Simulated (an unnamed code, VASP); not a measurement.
# Sb (dimer Sb chain): VASP beside the unnamed code

One calculation is typed for both programs; each brings its own data sets. How far apart do they land? Of the first pair: The structure shown is the start of the unnamed-code relaxation below; VASP solves that cell, so the two are compared at the walk's first step.

Main program and level: unnamed code; plane waves, with VASP 6.6.1 beside it; PBE.

### Step 1. The starting structure

The cell holds 2 atoms: 2 Sb. Cell: a = 7.500 Å, b = 7.500 Å, c = 5.282 Å, α = 90.0°, β = 90.0°, γ = 90.0°. Vacuum lies along a and b. The structure's axis is c.

### Step 2. The unnamed code: relaxation, PBE

The unnamed code runs on its default PAW (the set named soft_2) files.

The two programs are compared at the cell with which this relaxation starts, whose forces are those of its first step.

input.yaml

```yaml
crystal:
  lattice:
    - [7.5, 0.0, 0.0]
    - [0.0, 7.5, 0.0]
    - [0.0, 0.0, 5.282]
  atoms:
    - { symbol: Sb, position: [0.5, 0.5, 0.0], spin: 0.3 }
    - { symbol: Sb, position: [0.5, 0.5, 0.45], spin: 0.3 }
magnetization:
  spin_polarized: true
kpoints:
  mp_grid: { grid: [1, 1, 16] }
scf:
  occupations: { method: fermi_dirac, width: 0.05 }
hamiltonian:
  xc: pbe
relax:
  cell: { fix: [a, b, alpha, beta, gamma] }
  max_steps: 60
```

Started as:

```
> dft run input.yaml --threads 4 --pin off --max-ram 8192MiB --backend cpu --events-out ev --progress --plain --runs-dir out
```

Numbers of over 12 decimals in the logs are rounded to 6 here.

Output:

```text
Engine: dft, aarch64-unknown-linux-gnu
Pseudopotentials: kind: paw
Pseudopotential: Sb, paw, valence charge 15, recommended cutoff 420 eV (normal), Sb.paw
Functional definition: PBE
  parameter kappa = 0.804
  parameter beta = 0.066725
  exchange = pbe_x(kappa = kappa, mu = beta*pi^2/3)
  correlation = pbe_c(beta = beta)
Crystal: 2 atoms, lattice volume = 297.113 Å³
Basis set: ecut = 420 eV, 5833 PW (Γ), exchange–correlation on 108×108×72 points (8 copies of the dense FFT grid, shifted against one another)
Bands: 20, of which v1, the nominal top of the filled ones, is band 15 counted from 1 (14 counted from 0)
Symmetry: 16 space group operations
Space group: P4/mmm (ITA 123), of the structure as read, at distance tolerance 6.7e-5 Å
Magnetic group: BNS 123.339 (UNI 999), of the structure as read, at distance tolerance 6.7e-5 Å
k-points: 9 of 16
Non-local potential: Sb, projectors of the file, l = 0: 2, l = 1: 2, l = 2: 2, l = 3: 2
PAW form: soft (Blöchl's): semilocal exchange-correlation on the pseudo side does not see the compensation charge
PAW one-centre angular grid: Sb, 590 points (default); XC on 64 Gauss nodes
Initial density: superposition of atomic densities (neutral atoms: chi_scale 0, normalization atom)
Starting moments: Σ|m| = 0.6 μB on 2 of 2 sites
Initial wavefunctions: pseudopotential atomic-orbital guess
Functional: x = pbe(κ = 0.804, μ = 0.219515), c = pbe(β = 0.066725)
iter 1 solved again at ethr=1.59e-3 eV; its pass at ethr=3.10e-3 eV (dr2=4.77e-1 eV) is discarded
SCF iter   1: F=—  HF=-12966.265232 eV  |F-HF|=—  |Δ(HF+E_count)|=         —  Δρ=8.43e-3 (↑8.13e-3 ↓8.43e-3)  dr2=4.97e-1  dr2_m=1.31e-1  M=0.177 μB ∫|m|=0.177 μB  β_m=0.30  ethr=1.59e-3  ⟨swp⟩=1.0  Hψ=2617  notcnv=0
preconditioner: auto → LDOS  [metal: Δε(μ)=0.048 eV  Ē_g=6.482 eV  σ=0.050 eV  W_gap=0.23  n_scr=30 (ndim 8)  ℏωp=6.1 eV  f_vac=0.631  D(μ)=3.67/eV (n_scr^D=18)]
spin=Collinear: LDOS preconditioning applied to the charge; magnetization (m = ρ↑ − ρ↓) channel mixes plain (no charge-response kernel on spin).
SCF iter   2: F=—  HF=-12966.162984 eV  |F-HF|=—  |Δ(HF+E_count)|=   1.02e-1  Δρ=5.67e-3 (↑5.41e-3 ↓5.67e-3)  dr2=1.51e-1  dr2_m=6.60e-2  M=0.156 μB ∫|m|=0.157 μB  β_m=0.30  ethr=1.59e-3  ⟨swp⟩=2.7  Hψ=475  notcnv=0
SCF iter   3: F=—  HF=-12966.132806 eV  |F-HF|=—  |Δ(HF+E_count)|=   3.02e-2  Δρ=3.86e-3 (↑3.56e-3 ↓3.86e-3)  dr2=2.34e-2  dr2_m=3.44e-2  M=0.102 μB ∫|m|=0.103 μB  β_m=0.30  ethr=5.02e-4  ⟨swp⟩=3.0  Hψ=619  notcnv=0
SCF iter   4: F=—  HF=-12966.134166 eV  |F-HF|=—  |Δ(HF+E_count)|=   1.36e-3  Δρ=2.72e-3 (↑2.43e-3 ↓2.72e-3)  dr2=4.10e-3  dr2_m=1.75e-2  M=0.082 μB ∫|m|=0.084 μB  β_m=0.30  ethr=7.81e-5  ⟨swp⟩=2.3  Hψ=726  notcnv=0
SCF iter   5: F=—  HF=-12966.135578 eV  |F-HF|=—  |Δ(HF+E_count)|=   1.41e-3  Δρ=1.88e-3 (↑1.77e-3 ↓1.88e-3)  dr2=1.39e-3  dr2_m=8.85e-3  M=0.069 μB ∫|m|=0.071 μB  β_m=0.30  ethr=1.37e-5  ⟨swp⟩=3.1  Hψ=661  notcnv=0
SCF iter   6: F=—  HF=-12966.136593 eV  |F-HF|=—  |Δ(HF+E_count)|=   1.01e-3  Δρ=1.32e-3 (↑1.32e-3 ↓1.25e-3)  dr2=1.07e-4  dr2_m=4.47e-3  M=0.061 μB ∫|m|=0.063 μB  β_m=0.30  ethr=4.65e-6  ⟨swp⟩=2.1  Hψ=526  notcnv=0
SCF iter   7: F=—  HF=-12966.137170 eV  |F-HF|=—  |Δ(HF+E_count)|=   5.77e-4  Δρ=9.14e-4 (↑9.14e-4 ↓9.11e-4)  dr2=3.85e-5  dr2_m=2.26e-3  M=0.054 μB ∫|m|=0.056 μB  β_m=0.30  ethr=3.57e-7  ⟨swp⟩=3.0  Hψ=729  notcnv=0
Mixer restart at iter 7: flushing history
spin-set hold released at iteration 7 (site moments contracting): the magnetisation degrees of freedom join the quasi-Newton model from the next iteration; the mixer history was flushed
SCF iter   8: F=—  HF=-12966.137374 eV  |F-HF|=—  |Δ(HF+E_count)|=   2.04e-4  Δρ=6.52e-4 (↑6.52e-4 ↓6.52e-4)  dr2=1.46e-5  dr2_m=1.16e-3  M=0.047 μB ∫|m|=0.049 μB  β_m=0.65  ethr=1.28e-7  ⟨swp⟩=1.6  Hψ=383  notcnv=0
SCF iter   9: F=—  HF=-12966.137773 eV  |F-HF|=—  |Δ(HF+E_count)|=   4.00e-4  Δρ=6.16e-5 (↑6.01e-5 ↓6.16e-5)  dr2=3.12e-6  dr2_m=9.57e-6  M=0.025 μB ∫|m|=0.027 μB  β_m=0.76  ethr=4.85e-8  ⟨swp⟩=3.3  Hψ=683  notcnv=0
SCF iter  10: F=—  HF=-12966.137848 eV  |F-HF|=—  |Δ(HF+E_count)|=   7.47e-5  Δρ=4.58e-5 (↑3.96e-5 ↓4.58e-5)  dr2=2.15e-6  dr2_m=4.72e-6  M=0.018 μB ∫|m|=0.020 μB  β_m=0.88  ethr=1.04e-8  ⟨swp⟩=2.6  Hψ=668  notcnv=0
SCF iter  11: F=—  HF=-12966.137880 eV  |F-HF|=—  |Δ(HF+E_count)|=   3.18e-5  Δρ=2.46e-5 (↑2.46e-5 ↓2.15e-5)  dr2=1.65e-6  dr2_m=1.24e-6  M=0.010 μB ∫|m|=0.010 μB  β_m=0.93  ethr=7.15e-9  ⟨swp⟩=3.0  Hψ=704  notcnv=0
SCF iter  12: F=—  HF=-12966.137892 eV  |F-HF|=—  |Δ(HF+E_count)|=   1.16e-5  Δρ=3.45e-6 (↑3.45e-6 ↓2.70e-6)  dr2=1.77e-8  dr2_m=2.39e-8  M=0.001 μB ∫|m|=0.001 μB  β_m=0.97  ethr=3.33e-10  ⟨swp⟩=3.6  Hψ=1526  notcnv=0
SCF iter  13: F=—  HF=-12966.137892 eV  |F-HF|=—  |Δ(HF+E_count)|=   2.61e-7  Δρ=6.47e-7 (↑6.47e-7 ↓5.60e-7)  dr2=3.06e-9  dr2_m=1.51e-10  M=0.000 μB ∫|m|=0.000 μB  β_m=0.91  ethr=5.89e-11  ⟨swp⟩=5.0  Hψ=1148  notcnv=0
[...]
SCF iter   5: F=-12966.637198 eV  HF=-12966.637198 eV  |F-HF|=6.43e-9  |Δ(HF+E_count)|=   1.31e-8  Δρ=7.83e-7 (↑6.20e-7 ↓7.83e-7)  dr2=1.03e-8  dr2_m=1.72e-10  M=-0.000 μB ∫|m|=0.000 μB  β_m=0.71  ethr=2.38e-10  ⟨swp⟩=2.7  Hψ=1190  notcnv=0
SCF iter   6: F=-12966.637198 eV  HF=-12966.637198 eV  |F-HF|=4.98e-10  |Δ(HF+E_count)|=   2.04e-9  Δρ=1.92e-7 (↑1.92e-7 ↓1.73e-7)  dr2=8.17e-10  dr2_m=6.88e-12  M=-0.000 μB ∫|m|=0.000 μB  ethr=3.43e-11  ⟨swp⟩=1.4  Hψ=1074  notcnv=0
the starting moments were not kept: the SCF closed with an absolute magnetisation of 6.8e-6 μB, where they sum to 0.6 μB in size (2 sites). That is at most 0.1 of that sum. Measured as dr2_m measures the in/out step, that magnetisation stands 2.1e-12 eV from none, at or under the dr2_threshold of 2.0e-7 eV: it is no larger than a step whose dr2_m would equal this threshold.
SCF 5 converged in 6 iterations: F = -12966.637198 eV  dr2 = 8.17e-10
relax step   5: F+E_penalty+E_count = -12966.63719769 eV  Δ(F+E_penalty+E_count) = -9.341e-4 eV  max|allowed force component| = 1.607e-2 eV/Å  Δτ_max = 0.0012 Å  P = +0.149 GPa  Ω = 304.562 Å³  energy of the carried Pulay correction = -3.373e-4 eV  fix = [a, b, alpha, beta, gamma]  reactions: a +0.218, b +0.218 GPa  (6 SCF iters, dr2 threshold 2.00e-7 eV, accepted)
[...]
relax step   6: F+E_penalty+E_count = -12966.63721856 eV  Δ(F+E_penalty+E_count) = -2.088e-5 eV  max|allowed force component| = 2.476e-4 eV/Å  Δτ_max = 0.0013 Å  P = +0.145 GPa  Ω = 304.608 Å³  energy of the carried Pulay correction = -3.394e-4 eV  fix = [a, b, alpha, beta, gamma]  reactions: a +0.218, b +0.218 GPa  (5 SCF iters, dr2 threshold 1.61e-8 eV, accepted)
[...]
relax step   7: F+E_penalty+E_count = -12966.63752649 eV  Δ(F+E_penalty+E_count) = -3.079e-4 eV  max|allowed force component| = 2.443e-4 eV/Å  Δτ_max = 0.0000 Å  P = +0.144 GPa  Ω = 304.608 Å³  fix = [a, b, alpha, beta, gamma]  reactions: a +0.217, b +0.217 GPa  stress off target by 1.87e-3 GPa on what of the cell is left free  SCF on the basis re-selected at this cell (its energy is not comparable with the rows above)  (5 SCF iters)
basis re-selected at this cell: Δ(F+E_penalty+E_count) = -3.079e-4 eV, ΔP = -0.001 GPa vs the last step (what re-selecting the basis moved, of the pressure what is left beyond the Pulay correction that the steps carried, after the strain that the cell walked since its last selection, with what the two solves' SCF thresholds leave and, on support functions, any second-order correction that the steps lacked; it is no measure of the basis error at this ecutwfc). The dense FFT grid was sized anew with the basis: this SCF ran on 54×54×40 points, the steps before it on 54×54×36, so part of this shift can come from that change (see relax.cell in the input reference). [rest of the remark cut]
SCF converged after 5 iterations
Magnetization: -0.0000 μB (15.0000 up, 15.0000 down)
Absolute magnetization: 0.0000 μB (∫|ρ↑−ρ↓|, with the PAW one-centre terms)
Spin contamination: 0.0000 ħ² per cell (⟨S²⟩ above its minimum at these occupations)
Per-site moments (μB) at R_I (Å): [(-1.85273090005484e-8, 1.116879), (-1.852730900055057e-8, 1.116879)]
Free energy (F): -12966.637526 eV
Harris-Foulkes:  -12966.637526 eV  (|F-HF|=5.46e-12)
Internal energy: -12966.622603 eV  (E = F + TS)
E sigma→0 (E₀):  -12966.630065 eV
Entropy (-TS):   -0.014923 eV (-7.462 meV/atom)
Fermi energy:    -1.974845 eV
--- Per-component energies (eV) ---
  E_band       = -677.316023
  E_kinetic    = 411.340820
  E_local      = -6768.165134  (includes V_loc(G=0)·N_el)
  E_nonlocal   = 723.902954
  E_hartree    = 3065.868993
  E_xc         = -273.970761
  E_vxc        = -188.332904  (∫ρ·V_xc dr)
  E_paw        = -9150.058578  (= ΣΔE_a)
  E_vpaw       = -987.799600  (= ΣTr[D̂ρ^β])
  E_aug_tail   = -0.000003  (compensation charges beyond the density's cutoff)
  E_ewald      = -975.540895
  E_smearing   = -0.014923  (= −TS)
  E_closure    = 0.000000  (closes the sum)
  Σ components = -12966.637526   (vs F -12966.637526, Δ=0.00e0)
--- Forces (eV/Å), atoms counted from 1 ---
  atom   1  Sb     0.00000000     0.00000000     0.00024432
  atom   2  Sb     0.00000000     0.00000000    -0.00024432
  max |Σ_I F_I| component: 0.00e0 eV/Å
--- Stress (GPa, compression-positive) ---
        0.216912       0.000000       0.000000
        0.000000       0.216912       0.000000
        0.000000       0.000000      -0.001871
  P = ⅓ Tr σ = 0.1440 GPa (1.440 kbar)
--- Relaxed structure (6 steps of the walk, 6 accepted, 1 SCFs on fresh bases) ---
  F+E_penalty+E_count = -12966.63752649 eV   max|allowed force component| = 2.443e-4 eV/Å   (the final SCF, on the basis selected at the relaxed cell)
  cell:  # Å, volume = 304.6079 Å³
    - [7.5, 0.0, 0.0]
    - [0.0, 7.5, 0.0]
    - [0.0, 0.0, 5.415251]
  atoms:
    - { symbol: Sb, position: [0.5, 0.5, -0.025004] }
    - { symbol: Sb, position: [0.5, 0.5, 0.475004] }
```

Run time: 12 s. Hardware: 4 threads of Arm Neoverse V2, shared host.

### Step 3. VASP: single point, PBE, start cell, pair 1

The same cell, functional, mesh and smearing now go to VASP, with its own data sets.

Lines of VASP's logs that name or quote its potential files are left out.

INCAR

```
SYSTEM = Sb
PREC = Accurate
ENCUT = 400
EDIFF = 1E-06
NELM = 200
ISMEAR = -1
SIGMA = 0.05
LREAL = .FALSE.
ALGO = Normal
GGA = PE
NBANDS = 12
ISPIN = 2
MAGMOM = -0 -0
LORBIT = 11
LWAVE = .FALSE.
LCHARG = .FALSE.
ISIF = 2
LASPH = .TRUE.
GGA_COMPAT = .FALSE.
```

POSCAR

```
Sb
1.0
    7.5000000000      0.0000000000      0.0000000000
    0.0000000000      7.5000000000      0.0000000000
    0.0000000000      0.0000000000      5.2820000000
Sb
2
Direct
    0.5000000000      0.5000000000      0.0000000000
    0.5000000000      0.5000000000      0.4500000000
```

KPOINTS

```
Automatic mesh
0
Gamma
1 1 16
0 0 0
```

The projector-augmented-wave data sets are Sb (PBE family, release 64).

Started as:

```
> mpirun -np 1 vasp_std
```

Output:

```text
[banner, memory and clock lines left out]
running    1 mpi-ranks, on    1 nodes
 distrk:  each k-point on    1 cores,    1 groups
 distr:  one band on    1 cores,    1 groups

 POSCAR found type information on POSCAR Sb
 POSCAR found :  1 types and       2 ions
 LDA part: xc-table for (Slater+PW92), standard interpolation
 POSCAR, INCAR and KPOINTS ok, starting setup
 FFT: planning ... GRIDC
 FFT: planning ... GRID_SOFT
 FFT: planning ... GRID
 WAVECAR not read
 entering main loop
       N       E                     dE             d eps       ncg     rms          rms(c)
DAV:   1     0.428320131960E+02    0.42832E+02   -0.23754E+03   432   0.425E+02
DAV:   2    -0.151161891032E+01   -0.44344E+02   -0.42899E+02   612   0.827E+01
DAV:   3    -0.546196135914E+01   -0.39503E+01   -0.39191E+01   552   0.274E+01
DAV:   4    -0.555941969189E+01   -0.97458E-01   -0.96714E-01   516   0.540E+00
DAV:   5    -0.556283827994E+01   -0.34186E-02   -0.34182E-02   592   0.120E+00    0.340E+00
DAV:   6    -0.544874950611E+01    0.11409E+00   -0.12538E-01   516   0.152E+00    0.188E+00
DAV:   7    -0.542259888670E+01    0.26151E-01   -0.80111E-02   512   0.118E+00    0.491E-01
DAV:   8    -0.542117066871E+01    0.14282E-02   -0.68429E-03   524   0.442E-01    0.113E-01
DAV:   9    -0.542118272615E+01   -0.12057E-04   -0.47488E-04   484   0.126E-01    0.518E-02
DAV:  10    -0.542139516509E+01   -0.21244E-03   -0.14014E-04   448   0.697E-02    0.309E-02
DAV:  11    -0.542174245393E+01   -0.34729E-03   -0.12488E-04   456   0.597E-02    0.212E-02
DAV:  12    -0.542191083721E+01   -0.16838E-03   -0.39958E-05   508   0.350E-02    0.232E-02
DAV:  13    -0.542197034576E+01   -0.59509E-04   -0.27015E-05   472   0.230E-02    0.402E-03
DAV:  14    -0.542199377488E+01   -0.23429E-04   -0.40462E-06   512   0.107E-02    0.287E-03
DAV:  15    -0.542200048779E+01   -0.67129E-05   -0.12697E-06   496   0.477E-03    0.240E-03
DAV:  16    -0.542200128735E+01   -0.79956E-06   -0.16750E-07   500   0.181E-03
   1 F= -.54220013E+01 E0= -.54121092E+01  d E =-.197842E-01  mag=    -0.0000
```

(Continued in part 2 of 2.)

[Lines on the potential files, build, host, timing and source positions are cut from VASP's logs without a mark.]

[Logs are printed without paths, hosts, clocks, repeated set-up lines and the standing remarks that a program may print on its own settings, such as how far it seeks lower states.]

[Hosts, paths, dates, database ids (printed as entryN), source tags and the programs' standing remarks are cut or masked in the printed files.]

[VASP runs that did not converge can be left out without a line of their own.]
